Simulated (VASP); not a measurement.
A 71-atom supercell of GaN (wurtzite) holds Ga vacancy in charge state +0. It is relaxed twice with PBE, with the total moment held at 1 and at 3 μB. The energies are single HSE06 runs at these PBE positions, where HSE06 forces of up to 0.5 eV/Å remain. These are HSE06 screened hybrid, VASP's PBE PAW potentials (set 64) (plane waves; VASP) values and carry that method's errors. Numerical set-up: PREC = Normal, LREAL = Auto, ISYM = 0, EDIFF = 1E-5, 400 eV cut-off, 1×1×1 Γ-centred mesh, Gaussian smearing of 0.050 eV, potentials Ga N.

The supercell is sampled at Γ alone, which is coarse: total energies, pressure and levels can be off, energies of defects by several tenths of an eV.

Question: Which spin state lies lower, and by how much?

Answer: The state with 3 μB lies lower, by 0.09 eV.

The cell is a supercell with a defect, built from GaN (wurtzite). The cell's shape comes from a PBE relaxation.
